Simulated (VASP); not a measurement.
# NbHO2 in VASP: further runs

One sheet, NbHO2, is run at these levels: PBE; tasks: single point.

Program: VASP 6.6.1. These are calculated values, not measurements. Logs are shortened: lines on timing, memory, paths and dates and some standing lists are left out, and cuts for length are marked.

**1. The cell of the first run**

The cell holds a sheet with vacuum, 4 atoms: a = 3.007 Å, b = 3.007 Å, c = 30.410 Å, α = 90.00°, β = 90.00°, γ = 120.00°.

The cell was built by a generator and needn't be a form met in nature.

**2. Single point, PBE (species swapped into a sheet of the NiHO2 type)**

File INCAR:

```
PREC = Accurate
ENCUT = 520
EDIFF = 1E-6
ISMEAR = 0
SIGMA = 0.01
LREAL = F
LASPH = T
NELM = 100
ALGO = Fast
ISIF = 2
LWAVE = F
LCHARG = F
LDIPOL = T
IDIPOL = 3
DIPOL = 0.5 0.5 0.296
GGA = PE
NBANDS = 21
```

File KPOINTS:

```
Automatic mesh
0
Gamma
  15 15 1
```

File POSCAR:

```
NbHO2
1.0
    3.0066269817      0.0000002927      0.0000000000
   -1.5033137443      2.6038151995      0.0000000000
    0.0000000000      0.0000000000     30.4103401600
Nb H O
1 1 2
Direct
    0.3333333333      0.6666666667      0.2737466743
    0.0000000000      0.0000000000      0.3526082854
    0.6666666667      0.3333333333      0.2374303522
    0.0000000000      0.0000000000      0.3203287911
```

Potentials or basis: VASP PAW PBE potentials, release 64 (Nb_sv, H, O).

On the command line:

```bash
> cat potpaw_PBE.64/Nb_sv/POTCAR potpaw_PBE.64/H/POTCAR potpaw_PBE.64/O/POTCAR > POTCAR
> mpirun -np 1 vasp_std > vasp.out
```

OUTCAR:

```text
PREC = Accurate
   ENCUT = 520
   EDIFF = 1E-6
   ISMEAR = 0
   LREAL = F
   LASPH = T
   NELM = 100
   ISIF = 2
   GGA = PE

 ion  position               nearest neighbor table
   1  0.333  0.667  0.274-   3 2.06   3 2.06   3 2.06   4 2.24   4 2.24   4 2.24
   2  0.000  0.000  0.353-   4 0.98
   3  0.667  0.333  0.237-   1 2.06   1 2.06   1 2.06
   4  0.000  0.000  0.320-   2 0.98   1 2.24   1 2.24   1 2.24

  LATTYP: Found a hexagonal cell.
 ALAT       =     3.0066269817
 C/A-ratio  =    10.1144373230

  Lattice vectors:

 A1 = (   3.0066269817,   0.0000002927,   0.0000000000)
 A2 = (  -1.5033137443,   2.6038151995,   0.0000000000)
 A3 = (   0.0000000000,   0.0000000000,  30.4103401600)

Analysis of symmetry for initial positions (statically):
=====================================================================
 Subroutine PRICEL returns:
 Original cell was already a primitive cell.

 Routine SETGRP: Setting up the symmetry group for a
 hexagonal supercell.

 Subroutine GETGRP returns: Found  6 space group operations
 (whereof  6 operations were pure point group operations)
 out of a pool of 24 trial point group operations.

The static configuration has the point symmetry C_3v.

Analysis of symmetry for dynamics (positions and initial velocities):
=====================================================================
 Subroutine PRICEL returns:
 Original cell was already a primitive cell.

 Routine SETGRP: Setting up the symmetry group for a
 hexagonal supercell.

 Subroutine GETGRP returns: Found  6 space group operations
 (whereof  6 operations were pure point group operations)
 out of a pool of 24 trial point group operations.

The dynamic configuration has the point symmetry C_3v.

 Subroutine INISYM returns: Found  6 space group operations
 (whereof  6 operations are pure point group operations),
 and found     1 'primitive' translations

----------------------------------------------------------------------------------------

                                     Primitive cell

  volume of cell :     238.0735

  direct lattice vectors                    reciprocal lattice vectors
     3.006626982  0.000000293  0.000000000     0.332598606  0.192025938  0.000000000
    -1.503313744  2.603815200  0.000000000    -0.000000037  0.384051811  0.000000000
     0.000000000  0.000000000 30.410340160     0.000000000  0.000000000  0.032883552

  length of vectors
     3.006626982  3.006626982 30.410340160     0.384051811  0.384051811  0.032883552

  position of ions in fractional coordinates (direct lattice)
     0.333333333  0.666666667  0.273746674
     0.000000000  0.000000000  0.352608285
     0.666666667  0.333333333  0.237430352
     0.000000000  0.000000000  0.320328791

  ion indices of the primitive-cell ions
   primitive index   ion index
                 1           1
                 2           2
                 3           3
                 4           4

----------------------------------------------------------------------------------------

 KPOINTS: Automatic mesh

Automatic generation of k-mesh.
 Grid dimensions read from file:
 generate k-points for:   15   15    1

 Generating k-lattice:

  Cartesian coordinates                     Fractional coordinates (reciprocal lattice)
     0.022173240  0.012801729  0.000000000     0.066666667 -0.000000000  0.000000000
    -0.000000002  0.025603454  0.000000000    -0.000000000  0.066666667  0.000000000
     0.000000000  0.000000000  0.032883552     0.000000000  0.000000000  1.000000000

  Length of vectors
     0.025603454  0.025603454  0.032883552

  Shift w.r.t. Gamma in fractional coordinates (k-lattice)
     0.000000000  0.000000000  0.000000000

 Subroutine IBZKPT returns following result:
 ===========================================

 Found     27 irreducible k-points:

 Following reciprocal coordinates:
            Coordinates               Weight
  0.000000  0.000000  0.000000      1.000000
  0.066667  0.000000  0.000000      6.000000
  0.133333  0.000000  0.000000      6.000000
  0.200000  0.000000  0.000000      6.000000
  0.266667  0.000000  0.000000      6.000000
  0.333333  0.000000  0.000000      6.000000
[... 16 lines left out ...]
  0.333333  0.200000  0.000000     12.000000
  0.400000  0.200000  0.000000      6.000000
 [... further k-points ...]
   k-points           NKPTS =     27   k-points in BZ     NKDIM =     27   number of bands    NBANDS=     21
   number of dos      NEDOS =    301   number of ions     NIONS =      4
   total plane-waves  NPLWV = 138240
   dimension x,y,z NGX =    24 NGY =   24 NGZ =  240
   dimension x,y,z NGXF=    48 NGYF=   48 NGZF=  480
   ions per type =               1   1   2
   NGX,Y,Z   is equivalent  to a cutoff of  13.27, 13.27, 13.12 a.u.
   NGXF,Y,Z  is equivalent  to a cutoff of  26.54, 26.54, 26.24 a.u.
 SYSTEM =  unknown system
   PREC   = accura    normal or accurate (medium, high low for compatibility)
   ISTART =      0    job   : 0-new  1-cont  2-samecut
   ICHARG =      2    charge: 1-file 2-atom 10-const
   ISPIN  =      1    spin polarized calculation?
   LNONCOLLINEAR =      F non collinear calculations
   LSORBIT =      F    spin-orbit coupling
   LASPH  =      T    aspherical Exc in radial PAW
   ENCUT  =  520.0 eV  38.22 Ry    6.18 a.u.   5.59  5.59 56.54*2*pi/ulx,y,z
   NELM   =    100;   NELMIN=  2; NELMDL= -5     # of ELM steps
   EDIFF  = 0.1E-05   stopping-criterion for ELM
   LREAL  =      F    real-space projection
   EDIFFG = 0.1E-04   stopping-criterion for IOM
   NSW    =      0    number of steps for IOM
   IBRION =     -1    ionic relax: 0-MD 1-quasi-New 2-CG
   NFREE  =      0    steps in history (QN), initial steepest desc. (CG)
   ISIF   =      2    stress and relaxation
   ISYM   =      2    0-nonsym 1-usesym 2-fastsym
   POTIM  = 0.5000    time-step for ionic-motion
   TEBEG  =    0.0;   TEEND  =   0.0 temperature during run
   PSTRESS=    0.0 pullay stress
   NELECT =      26.0000    total number of electrons
   NUPDOWN=      -1.0000    fix difference up-down
   EMIN   =  10.00;   EMAX   =-10.00  energy-range for DOS
   EFERMI =   0.00;   METHOD = LEGACY
   ISMEAR =     0;   SIGMA  =   0.01  broadening in eV -4-tet -1-fermi 0-gaus
   EFERMI_NEDOS =   21; number of points for ismear=-14 and -15
   IALGO  =     68    algorithm
   IMIX   =      4    mixing-type and parameters
     AMIX     =   0.40;   BMIX     =  1.00
     AMIX_MAG =   1.60;   BMIX_MAG =  1.00
  volume/ion in A,a.u.               =      59.52       401.65
  Fermi-wavevector in a.u.,A,eV,Ry     =   0.782520  1.478749  8.331364  0.612338
  Thomas-Fermi vector in A             =   1.886261
   LORBIT       =      0    0 simple, 1 ext, 2 COOP (PROOUT), +10 PAW based schemes
   GGA     = PE    functional components
   LHFCALC =     F    Hartree Fock is set to
   AEXX    =    0.0000 exact exchange contribution
   IVDW    =     0    specifies the selected vdW correction
   LEPSILON=     F    determine dielectric tensor
   LRPA    =     F    only Hartree local field effects (RPA)
 non-spin polarized calculation
 RMM-DIIS sequential band-by-band and
 Gauss-broadening in eV      SIGMA  =   0.01
  energy-cutoff  :      520.00
  volume of cell :      238.07
 maximum number of plane-waves:      6485
 NGX is ok and might be reduce to    24
   NGX = 11   NGY = 11   NGZ =113

 number of electron      26.0000008 magnetization

 dipolmoment           0.000000      0.000000     -0.147483 electrons x Angstroem

 Free energy of the ion-electron system (eV)
  ---------------------------------------------------
  ext. energy  EPLUGINS =         0.00000000
  ---------------------------------------------------
  free energy    TOTEN  =       -29.66302891 eV

  energy without entropy =      -29.66286077  energy(sigma->0) =      -29.66294484

 E-fermi :  -1.9632     XC(G=0):  -2.3709

 val. band max:       -2.1729081300   @ k =   0.3333   0.2667   0.0000
 cond. band min:      -1.9590648858   @ k =   0.0667   0.0667   0.0000
 fundamental gap:      0.2138432442
 Fermi energy:        -1.9631999177

 k-point     1 :       0.0000    0.0000    0.0000
  band No.  band energies     occupation
      1     -58.3558      2.00000
      2     -34.6276      2.00000
      3     -33.9696      2.00000
      4     -33.9696      2.00000
      5     -24.3435      2.00000
      6     -21.2883      2.00000
[... 13 lines left out ...]
     20       3.4895      0.00000
     21       3.9147      0.00000

 k-point     2 :       0.0667    0.0000    0.0000
  band No.  band energies     occupation
      1     -58.3501      2.00000
      2     -34.6161      2.00000
      3     -34.0208      2.00000
      4     -33.9795      2.00000
      5     -24.3213      2.00000
      6     -21.2771      2.00000
[... 13 lines left out ...]
     20       1.8788      0.00000
     21       3.6546      0.00000

 k-point     3 :       0.1333    0.0000    0.0000
  band No.  band energies     occupation
      1     -58.3341      2.00000
      2     -34.5836      2.00000
      3     -34.1625      2.00000
      4     -34.0072      2.00000
      5     -24.2622      2.00000
      6     -21.2458      2.00000
[... 13 lines left out ...]
     20       2.0115      0.00000
     21       3.9244      0.00000

 k-point     4 :       0.2000    0.0000    0.0000
  band No.  band energies     occupation
      1     -58.3103      2.00000
      2     -34.5397      2.00000
      3     -34.3605      2.00000
      4     -34.0478      2.00000
      5     -24.1853      2.00000
      6     -21.2001      2.00000
[... 13 lines left out ...]
     20       2.2519      0.00000
     21       4.5239      0.00000

 k-point     5 :       0.2667    0.0000    0.0000
  band No.  band energies     occupation
      1     -58.2828      2.00000
      2     -34.6104      2.00000
      3     -34.4575      2.00000
      4     -34.0940      2.00000
      5     -24.1111      2.00000
      6     -21.1469      2.00000
[... 13 lines left out ...]
     20       3.6837      0.00000
     21       5.1931      0.00000

 k-point     6 :       0.3333    0.0000    0.0000
  band No.  band energies     occupation
      1     -58.2563      2.00000
      2     -34.8111      2.00000
      3     -34.4089      2.00000
      4     -34.1377      2.00000
      5     -24.0539      2.00000
      6     -21.0943      2.00000
[... 13 lines left out ...]
     20       4.3446      0.00000
     21       5.9819      0.00000

 k-point     7 :       0.4000    0.0000    0.0000
  band No.  band energies     occupation
      1     -58.2355      2.00000
      2     -34.9683      2.00000
      3     -34.3653      2.00000
      4     -34.1717      2.00000
      5     -24.0183      2.00000
      6     -21.0510      2.00000
[... 13 lines left out ...]
     20       5.0749      0.00000
     21       6.8808      0.00000
[... 291 lines left out ...]
      1     -58.2187      2.00000
      2     -34.9953      2.00000
      3     -34.3333      2.00000
      4     -34.3088      2.00000
      5     -23.9707      2.00000
      6     -21.0198      2.00000
[... 13 lines left out ...]
     20       6.4232      0.00000
     21       8.0464      0.00000

 k-point    21 :       0.2000    0.2000    0.0000
  band No.  band energies     occupation
      1     -58.2499      2.00000
      2     -34.7585      2.00000
      3     -34.4055      2.00000
      4     -34.2522      2.00000
      5     -24.0240      2.00000
      6     -21.0836      2.00000
[... 13 lines left out ...]
     20       5.0009      0.00000
     21       6.2377      0.00000

 k-point    22 :       0.2667    0.2000    0.0000
  band No.  band energies     occupation
      1     -58.2304      2.00000
      2     -34.8537      2.00000
      3     -34.3826      2.00000
      4     -34.3263      2.00000
      5     -23.9793      2.00000
      6     -21.0459      2.00000
[... 13 lines left out ...]
     20       5.8898      0.00000
     21       7.0863      0.00000

 k-point    23 :       0.3333    0.2000    0.0000
  band No.  band energies     occupation
      1     -58.2170      2.00000
      2     -34.9134      2.00000
      3     -34.4217      2.00000
      4     -34.3255      2.00000
      5     -23.9508      2.00000
      6     -21.0203      2.00000
[... 13 lines left out ...]
     20       6.5827      0.00000
     21       7.7999      0.00000

 k-point    24 :       0.4000    0.2000    0.0000
  band No.  band energies     occupation
      1     -58.2123      2.00000
      2     -34.9337      2.00000
      3     -34.4434      2.00000
      4     -34.3180      2.00000
      5     -23.9411      2.00000
      6     -21.0113      2.00000
[... 13 lines left out ...]
     20       7.1242      0.00000
     21       8.5352      0.00000

 [... further k-points ...]

------------------------ aborting loop because EDIFF is reached ----------------------------------------

 vacuum level on the upper side and lower side of the slab       (xc-potential included)        -1.684         1.668

  FORCE on cell =-STRESS in cart. coord.  units (eV):
  Direction    XX          YY          ZZ          XY          YZ          ZX
  --------------------------------------------------------------------------------------
  -------------------------------------------------------------------------------------
  Total       -0.0882690     -0.0882690     -0.0210617     -0.0000000      0.0000000     -0.0000000
  in kB       -0.5940293     -0.5940293     -0.1417404     -0.0000000      0.0000000     -0.0000000
  external PRESSURE =      -0.4432664 kB  Pullay stress =       0.0000000 kB

 VOLUME and BASIS-vectors are now :
 -----------------------------------------------------------------------------
  energy-cutoff  :      520.00
  volume of cell :      238.07
      direct lattice vectors                 reciprocal lattice vectors
     3.006626982  0.000000293  0.000000000     0.332598606  0.192025938  0.000000000
    -1.503313744  2.603815200  0.000000000    -0.000000037  0.384051811  0.000000000
     0.000000000  0.000000000 30.410340160     0.000000000  0.000000000  0.032883552

 POSITION                                       TOTAL-FORCE (eV/Angst)
 -----------------------------------------------------------------------------------
     -0.00000      1.73588      8.32473         0.000000     -0.000000      0.000457
      0.00000      0.00000     10.72294        -0.000000     -0.000000      0.088339
      1.50331      0.86794      7.22034         0.000000      0.000000      0.017851
      0.00000      0.00000      9.74131        -0.000000     -0.000000     -0.106647
 -----------------------------------------------------------------------------------
    total drift:                                0.000000     -0.000000     -0.002442

  FREE ENERGIE OF THE ION-ELECTRON SYSTEM (eV)
  ---------------------------------------------------
  free  energy   TOTEN  =       -29.6630289116 eV

  energy  without entropy=      -29.6628607677  energy(sigma->0) =      -29.66294484

 vacuum level on the upper side and lower side of the slab         0.327         3.743
```

Wall time 18 min (1 thread of Intel Xeon Platinum 8375C at 2.90GHz (Ice Lake), shared host); peak memory 0.43 GiB.

What came out:

| Property | Result |
| --- | --- |
| Free energy | -29.6630 eV |
| Largest force | 0.107 eV/Å |
| Band gap on the k mesh | none (metal or under the smearing width) |

Forces in eV/Å, atoms in the order of the input:
```
Nb   0.000  0.000  0.000
H    0.000  0.000  0.088
O    0.000  0.000  0.018
O    0.000  0.000 -0.107
```

Levels at points of the mesh, in eV from the Fermi level:
```tsv
k point	band 9	band 10	band 11	band 12	band 13	band 14	band 15	band 16	band 17	band 18
(0.00, 0.00, 0.00)	-6.33	-5.98	-4.39	-4.39	-0.36	0.17	0.17	0.29	1.98	2.71
```

[end of part 1 of 3]
